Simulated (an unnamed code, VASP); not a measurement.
# TiSe2 in two plane-wave programs, part 2 of 2

Aim: how closely do two programs agree when they are given the same cell, functional and k mesh? The cell is taken from a series of runs on this material, whose earlier steps may have relaxed, scaled, displaced or heated it; both programs get it as it stands.

VASP 6.6.1 and the unnamed code.

So far: Starting point; VASP: zone-centre phonons, PBEsol.

## (3) the unnamed code: zone-centre phonons, PBEsol

Level of this step: the unnamed code beside VASP: Kohn-Sham DFT, plane waves, PBEsol (unnamed code).

The unnamed code runs on its PAW soft_1 files.

The same cell, functional, mesh and smearing now go to the unnamed code, which takes its cutoff from its data sets.

input.yaml reads:

```yaml
crystal:
  lattice:
    - [3.3966997117, 0.0, 0.0]
    - [-1.6983498558, 2.9416282393, 0.0]
    - [0.0, 0.0, 29.9272]
  atoms:
    - { symbol: Ti, position: [0.0, 0.0, 0.3341441899] }
    - { symbol: Se, position: [0.3333333333, 0.6666666667, 0.3869999332] }
    - { symbol: Se, position: [0.6666666667, 0.3333333333, 0.2812884466] }
  periodic: [true, true, false]
kpoints:
  mp_grid: { grid: [15, 15, 1] }
hamiltonian:
  xc: pbesol
  pseudopotentials: { kind: paw, paw: { folder: soft_1 }, xc_functional: pbe }
scf:
  occupations: { method: methfessel_paxton, width: 0.2 }
output:
  eigenvalues: true
phonons:
  method: dfpt
```

The run is started by

```
dft run input.yaml --threads 4 --pin off --max-ram 16384MiB --backend cpu --events-out ev --progress --plain --runs-dir out
```

Numbers of over 12 decimals in the logs are rounded to 6 here.

The program printed:

```text
Warning: crystal.symmetry: narrowed to the stabiliser of the run's FFT grids — unitary ops 12 → 6. A phonons.method: dfpt run fills in the rows of the dynamical matrix that it does not solve by its symmetry operations, which is exact only for operations that map its FFT grids onto themselves: filled in by any other, the frequencies could depend on the order in which like atoms are typed, or, by more than the grids' own error, on where the crystal sits among the grids' points. Excluded: 6 operations. The run can therefore solve more perturbations, solve them on more k-points, or both, and cost more. [rest of the remark cut]
Engine: dft, aarch64-unknown-linux-gnu
Pseudopotentials: kind: paw
Pseudopotential: Ti, paw, valence charge 12, recommended cutoff 420 eV (normal), soft_1/Ti.paw
Pseudopotential: Se, paw, valence charge 16, recommended cutoff 420 eV (normal), soft_1/Se.paw
Functional definition: PBEsol
  exchange = pbesol_x
  correlation = pbesol_c
Crystal: 3 atoms, lattice volume = 299.027 Å³
Basis set: ecut = 420 eV, 5873 PW (Γ), exchange–correlation on 48×48×432 points (8 copies of the dense FFT grid, shifted against one another)
Bands: 27, of which v1, the nominal top of the filled ones, is band 22 counted from 1 (21 counted from 0)
Symmetry: 12 space group operations
k-points: 64 of 225 (irreducible under 2 space group operations, time reversal used)
Non-local potential: Ti, projectors of the file, l = 0: 3, l = 1: 2, l = 2: 3, l = 3: 1
Non-local potential: Se, projectors of the file, l = 0: 2, l = 1: 2, l = 2: 3, l = 3: 1
PAW form: soft (Blöchl's): semilocal exchange-correlation on the pseudo side does not see the compensation charge
PAW frozen core: Ti, regenerated for the run's functional, and the local potential with it (the file was generated under x = pbe(κ = 0.804, μ = 0.219515), c = pbe(β = 0.066725))
PAW frozen core: Se, regenerated for the run's functional, and the local potential with it (the file was generated under x = pbe(κ = 0.804, μ = 0.219515), c = pbe(β = 0.066725))
PAW one-centre angular grid: Ti, 590 points (default); XC on 64 Gauss nodes
PAW one-centre angular grid: Se, 590 points (default); XC on 64 Gauss nodes
Initial density: superposition of atomic densities (neutral atoms: chi_scale 0, normalization atom)
Initial wavefunctions: pseudopotential atomic-orbital guess
Functional: x = pbesol(κ = 0.804, μ = 0.123457), c = pbesol(β = 0.046)
SCF iter   1: F=—  HF=-13326.220616 eV  |F-HF|=—  |Δ(HF+E_count)|=         —  Δρ=2.07e-2  dr2=1.85e0  ethr=3.10e-3  ⟨swp⟩=11.4  Hψ=10234  notcnv=0
preconditioner: auto → LDOS  [metal: Δε(μ)=0.120 eV  Ē_g=7.774 eV  σ=0.200 eV  W_gap=0.46  n_scr=18 (ndim 8)  ℏωp=8.6 eV  f_vac=0.762  D(μ)=0.72/eV (n_scr^D=6)  β→1.0]
SCF iter   2: F=—  HF=-13326.504230 eV  |F-HF|=—  |Δ(HF+E_count)|=   2.84e-1  S|Δr|=    0.00e0  Δρ=1.91e-2  dr2=2.78e0  ethr=3.10e-3  ⟨swp⟩=4.0  Hψ=4807  notcnv=0  defer=9
SCF iter   3: F=—  HF=-13325.639415 eV  |F-HF|=—  |Δ(HF+E_count)|=   8.65e-1  S|Δr|=    0.00e0  Δρ=2.70e-3  dr2=2.05e-2  ethr=3.10e-3  ⟨swp⟩=4.4  Hψ=3986  notcnv=0  defer=9
SCF iter   4: F=—  HF=-13325.653347 eV  |F-HF|=—  |Δ(HF+E_count)|=   1.39e-2  S|Δr|=    0.00e0  Δρ=1.73e-3  dr2=5.55e-3  ethr=4.66e-5  ⟨swp⟩=3.3  Hψ=4323  notcnv=0  defer=6
SCF iter   5: F=—  HF=-13325.651796 eV  |F-HF|=—  |Δ(HF+E_count)|=   1.55e-3  S|Δr|=    0.00e0  Δρ=7.74e-4  dr2=1.04e-3  ethr=1.26e-5  ⟨swp⟩=2.9  Hψ=2713  notcnv=0  defer=6
SCF iter   6: F=—  HF=-13325.651632 eV  |F-HF|=—  |Δ(HF+E_count)|=   1.65e-4  S|Δr|=    0.00e0  Δρ=3.69e-4  dr2=7.68e-4  ethr=2.37e-6  ⟨swp⟩=3.4  Hψ=3468  notcnv=0  defer=6
SCF iter   7: F=—  HF=-13325.651551 eV  |F-HF|=—  |Δ(HF+E_count)|=   8.12e-5  S|Δr|=    0.00e0  Δρ=6.57e-5  dr2=1.00e-5  ethr=1.75e-6  ⟨swp⟩=1.9  Hψ=1991  notcnv=0  defer=6
SCF iter   8: F=—  HF=-13325.651549 eV  |F-HF|=—  |Δ(HF+E_count)|=   2.31e-6  S|Δr|=    0.00e0  Δρ=1.13e-5  dr2=3.04e-7  ethr=2.28e-8  ⟨swp⟩=4.0  Hψ=4090  notcnv=0  defer=6
SCF iter   9: F=—  HF=-13325.651544 eV  |F-HF|=—  |Δ(HF+E_count)|=   4.02e-6  S|Δr|=    0.00e0  Δρ=1.61e-6  dr2=1.16e-8  ethr=6.92e-10  ⟨swp⟩=3.0  Hψ=3587  notcnv=0  defer=6
SCF iter  10: F=—  HF=-13325.651544 eV  |F-HF|=—  |Δ(HF+E_count)|=  7.68e-10  S|Δr|=    0.00e0  Δρ=2.72e-7  dr2=3.85e-10  ethr=2.65e-11  ⟨swp⟩=3.3  Hψ=3656  notcnv=0  defer=6
SCF iter  11: F=—  HF=-13325.651544 eV  |F-HF|=—  |Δ(HF+E_count)|=  9.48e-10  S|Δr|=    0.00e0  Δρ=8.61e-8  dr2=3.54e-11  ethr=1.00e-12  ⟨swp⟩=4.0  Hψ=4075  notcnv=0  defer=6
SCF iter  12: F=-13325.651544 eV  HF=-13325.651544 eV  |F-HF|=2.00e-10  |Δ(HF+E_count)|=   1.68e-9  S|Δr|=    0.00e0  Δρ=2.17e-8  dr2=1.39e-12  ethr=1.00e-12  ⟨swp⟩=12.5  Hψ=10960  notcnv=0
SCF 1 converged in 12 iterations: F = -13325.651544 eV  dr2 = 1.39e-12
  greatest PAW one-centre occupation: 1.000 electrons in one spin orbital (limit 2), on the Se atom at site 2 (counted from 0), in its partial waves of l = 2
DFPT response loops at Γ: preconditioner auto → none (partly filled bands, converged f_vac=0.770); β = 0.50; Broyden in place of MSR1
SCF converged after 12 iterations
Stability not checked: this state was not tested for a lower state beside it, because cold or Methfessel-Paxton smearing, or corrected tetrahedra, fill the levels in a way that the test cannot read (fill_not_monotonic; see scf.lower_state_search)
Free energy (F): -13325.651544 eV
Harris-Foulkes:  -13325.651544 eV  (|F-HF|=2.00e-10)
Internal energy: -13325.653263 eV  (E = F + TS)
E sigma→0 (E₀):  -13325.651974 eV
Entropy (-TS):   0.001718 eV (0.573 meV/atom)
Fermi energy:    -5.245198 eV
--- Per-component energies (eV) ---
  E_band       = -1575.428158
  E_kinetic    = 503.145328
  E_local      = -108327.123621  (includes V_loc(G=0)·N_el)
  E_nonlocal   = -644.403155
  E_hartree    = 53885.244734
  E_xc         = -285.456567
  E_vxc        = -326.991818  (∫ρ·V_xc dr)
  E_paw        = -5189.037216  (= ΣΔE_a)
  E_vpaw       = -550.543444  (= ΣTr[D̂ρ^β])
  E_aug_tail   = -0.000778  (compensation charges beyond the density's cutoff)
  E_ewald      = 46729.821723
  E_core_change = 2.156288  (= ΣΔE_core)
  E_smearing   = 0.001718  (= −TS)
  E_closure    = 0.000000  (closes the sum)
  Σ components = -13325.651544   (vs F -13325.651544, Δ=0.00e0)
--- Band table (eV; the first three rows and the last of 64) ---
  k-point 0: bands = [... 18 lower, -7.1885, -6.9906, -4.6123, -4.6123, -4.5299, -4.3752, -4.3752, -1.4038, ... 1 higher]
  k-point 1: bands = [... 18 lower, -7.1748, -6.6795, -5.2098, -4.9687, -4.5802, -4.0747, -4.0518, -1.7091, ... 1 higher]
  k-point 2: bands = [... 18 lower, -7.1453, -6.4550, -6.1762, -5.3931, -4.6579, -3.8545, -3.7289, -2.2275, ... 1 higher]
  k-point 63: bands = [... 18 lower, -8.2008, -7.9105, -7.7242, -7.0345, -4.2393, -3.8057, -3.2273, -2.5826, ... 1 higher]
--- Phonons (Γ-DFPT): 6 representative perturbations + reference, on 64 of 225 k-points (Σ response iterations 33) ---
  ASR residual: 1.440e-5 → 0.000e0 eV/Å²; symmetrization residual: 8.563e-6 eV/Å²
  The last average, over the group as it would stand without the narrowing to the FFT grids, took up to 5.651e-6 eV/Å² of the zone centre's force constants
  ASR residual per site (eV/Å²): 1.35e-5 1.13e-5 1.44e-5
  Γ frequencies (cm⁻¹): 0.00 0.00 0.00 136.45 136.45 172.63 172.63 197.96 321.13
  non-analytic LO–TO correction: not included (Born effective charges unavailable; polar crystals: no LO–TO splitting at Γ)
```

Run time: 3.6 min. Hardware: 4 threads of Arm Neoverse N1, shared host; peak memory 2 GiB.

## (4) Side by side

Known differences besides the potentials themselves: the unnamed code cuts the interaction across the vacuum, VASP repeats the sheet without a dipole correction; the data sets hold 44 valence electrons in the unnamed code (on its PAW soft_1 files) and 24 in VASP; the cutoff is 420 eV in the unnamed code and 500 eV in VASP; the unnamed code makes its cores anew for this functional, VASP keeps those of its PBE data sets. Total energies have different zeros and are not compared.

Both answers:

| quantity | unnamed code | VASP | difference |
| --- | --- | --- | --- |
| optical mode 1 to 2 (cm⁻¹) | 136.4 | 136.9 | -0.34 % |
| optical mode 3 to 4 (cm⁻¹) | 172.6 | 174.1 | -0.86 % |
| optical mode 5 (cm⁻¹) | 198.0 | 198.2 | -0.13 % |
| optical mode 6 (cm⁻¹) | 321.1 | 322.2 | -0.35 % |

Modes are paired by rising frequency, not by their patterns, so a pair may set unlike modes beside each other; they are those without the splitting of longitudinal modes. Where the cell holds vacuum, a pressure given here is an average over it and none of the material.

## (5) Summary of results

```json
{
  "r.m.s. difference of the optical zone-centre modes, each program's sorted by frequency (zone-centre phonons, PBEsol)": "1.0 cm⁻¹",
  "difference in optical mode 3 to 4 (zone-centre phonons, PBEsol)": "-0.9 %"
}
```

The r.m.s. difference of the optical zone-centre modes, each program's sorted by frequency is 1.0 cm⁻¹ (zone-centre phonons, PBEsol). The data sets hold unlike numbers of valence electrons (44 in the unnamed code and 24 in VASP), so part of the differences may come from the potentials. Among the rows given in per cent, the largest difference of the zone-centre phonons, PBEsol pair is in optical mode 3 to 4, -0.9 %. Such differences can come from data sets, numerical settings and the points named under the comparisons, not from the functional's error against experiment.

[Lines on the potential files, build, host, timing and source positions are cut from VASP's logs without a mark.]

[Logs are printed without paths, hosts, clocks, repeated set-up lines and the standing remarks that a program may print on its own settings, such as how far it seeks lower states.]

[Hosts, paths, dates, database ids (printed as entryN), source tags and the programs' standing remarks are cut or masked in the printed files.]

[VASP runs that did not converge can be left out without a line of their own.]
